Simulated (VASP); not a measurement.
An input for Quantum ESPRESSO's pw.x (written as the equivalent of a VASP run, and not itself run):

```
&CONTROL
  calculation = 'vc-relax'
  pseudo_dir = './pseudo'
  outdir = './out'
  tprnfor = .true.
  tstress = .true.
  nstep = 30
  forc_conv_thr = 0.00039
/
&SYSTEM
  ibrav = 0
  nat = 4
  ntyp = 2
  ecutwfc = 96
  occupations = 'smearing'
  smearing = 'methfessel-paxton'
  degauss = 0.00735
  input_dft = 'vdw-df-ob86'
  nspin = 2
  starting_magnetization(1) = 0.27
  starting_magnetization(2) = -0.01
/
&ELECTRONS
  conv_thr = 7.3e-09
  electron_maxstep = 100
/
&IONS
/
&CELL
  cell_dofree = 'shape'
/
ATOMIC_SPECIES
  Mn 54.938 Mn.upf
  As 74.922 As.upf
CELL_PARAMETERS angstrom
     1.8298997   -3.1694787    0.0000000
     1.8298997    3.1694787    0.0000000
     0.0000000    0.0000000    5.4910508
ATOMIC_POSITIONS crystal
  Mn   0.0000000  0.0000000  0.5000000
  Mn   0.0000000  0.0000000  0.0000000
  As   0.3333330  0.6666670  0.2500000
  As   0.6666670  0.3333330  0.7500000
K_POINTS automatic
  10 10 6 0 0 0
```

Question: Translate this input to VASP (INCAR, KPOINTS, POSCAR, choice of POTCAR).

Answer: Several could match; the one computed here: 
### INCAR
```
SYSTEM  =  MnAs
PREC  =  Accurate; ENCUT  =  520; LREAL  =  .FALSE.
LASPH  =  .TRUE.
EDIFF  =  1E-7; NELM  =  100; ALGO  =  Normal
LMAXMIX  =  4
ISMEAR  =  1; SIGMA  =  0.1
GGA  =  MK; LUSE_VDW  =  .TRUE.; AGGAC  =  0.0
PARAM1  =  0.1234; PARAM2  =  1.0
MAGMOM  =  2*2.7 2*-0.1
ISPIN  =  2
IBRION  =  2; NSW  =  30; ISIF  =  4
EDIFFG  =  -0.01
LWAVE  =  .FALSE.; LCHARG  =  .FALSE.; LORBIT  =  10
```

### KPOINTS
```
Automatic mesh
0
Gamma
10 10 6
0 0 0
```

### POSCAR
```
MnAs
1
    1.8298996729    -3.1694787402     0.0000000000
    1.8298996729     3.1694787402     0.0000000000
    0.0000000000     0.0000000000     5.4910507662
Mn As
2 2
Direct
  0.0000000000   0.0000000000   0.5000000000
  0.0000000000   0.0000000000   0.0000000000
  0.3333330000   0.6666670000   0.2500000000
  0.6666670000   0.3333330000   0.7500000000
```

POTCAR, in this order: Mn_pv As (PBE.64 set). Program: vasp_std.

What does not carry over: the potentials are each code's own (VASP's PAW set, PseudoDojo norm-conserving files in pw.x), so ENCUT and ecutwfc are chosen apart and not converted; conv_thr bounds pw.x's estimated SCF error, while EDIFF bounds the energy change between steps; starting_magnetization is a fraction of the valence charge and MAGMOM a moment in μB, so they match only roughly; forc_conv_thr acts on force components and is met together with etot_conv_thr.

The compound is MnAs in the NiAs type structure. This cell is one point of a volume scan, at 1.03 of the reference volume. Symmetry was kept, so distortions that lower it aren't found.
